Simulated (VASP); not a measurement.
```yaml
crystal:
  lattice:
    - [-1.48909, 1.48909, 1.48909]
    - [1.48909, -1.48909, 1.48909]
    - [1.48909, 1.48909, -1.48909]
  atoms:
    - { symbol: V, position: [0.00000, 0.00000, 0.00000] }
```

The numbers are results of r2SCAN meta-GGA, VASP's PBE PAW potentials (set 64) (plane waves; VASP), not measurements. Settings: 480 eV cut-off, 20×20×20 Γ-centred mesh, first-order Methfessel-Paxton smearing of 0.10 eV, potentials V_sv.

Each row applies one change to this cell, which was relaxed at other settings and keeps the small stress of the first row; at a fixed cut-off the stress holds a Pulay part, so it need not integrate to ΔE exactly. Stress is in GPa, positive when the cell is compressed.

```
change                      ΔE (meV/atom)     σxx     σyy     σzz  largest shear component, with its sign (GPa)  largest force (eV/Å)
--------------------------  -------------  ------  ------  ------  --------------------------------------------  --------------------
none                                  0.0    1.27    1.27    1.27                                          0.00                 0.000
isotropic strain of +0.5 %           -0.2   -1.63   -1.63   -1.63                                          0.00                 0.000
isotropic strain of -0.5 %            3.8    4.37    4.37    4.37                                          0.00                 0.000
isotropic strain of +1.0 %            3.3   -4.37   -4.37   -4.37                                          0.00                 0.000
isotropic strain of -1.0 %            [?]     [?]     [?]     [?]                                           [?]                   [?]
isotropic strain of +1.5 %           10.2   -6.94   -6.94   -6.94                                          0.00                 0.000
isotropic strain of -1.5 %           23.1   11.15   11.15   11.15                                          0.00                 0.000
isotropic strain of +2.0 %           20.3   -9.36   -9.36   -9.36                                          0.00                 0.000
isotropic strain of -2.0 %           39.0   14.85   14.85   14.85                                          0.00                 0.000
isotropic strain of +2.5 %            [?]     [?]     [?]     [?]                                           [?]                   [?]
isotropic strain of -2.5 %           59.1   18.77   18.77   18.77                                          0.00                 0.000
isotropic strain of +3.0 %           49.8  -13.75  -13.75  -13.75                                          0.00                 0.000
isotropic strain of -3.0 %           83.8   22.92   22.92   22.92                                          0.00                 0.000
```

Question: Some entries are withheld; supply them.

Answer: 
- isotropic strain of -1.0 %, ΔE (meV/atom): 11.5
- isotropic strain of -1.0 %, σxx: 7.66
- isotropic strain of -1.0 %, σyy: 7.66
- isotropic strain of -1.0 %, σzz: 7.66
- isotropic strain of -1.0 %, largest shear component, with its sign (GPa): 0.00
- isotropic strain of -1.0 %, largest force (eV/Å): 0.000
- isotropic strain of +2.5 %, ΔE (meV/atom): 33.5
- isotropic strain of +2.5 %, σxx: -11.63
- isotropic strain of +2.5 %, σyy: -11.63
- isotropic strain of +2.5 %, σzz: -11.63
- isotropic strain of +2.5 %, largest shear component, with its sign (GPa): 0.00
- isotropic strain of +2.5 %, largest force (eV/Å): 0.000

Failed runs are left out, and for metals the shear rows, which the mesh's noise covers.

The compound is V in the bcc structure. The run is not spin-polarised, so no magnetic state was tried.
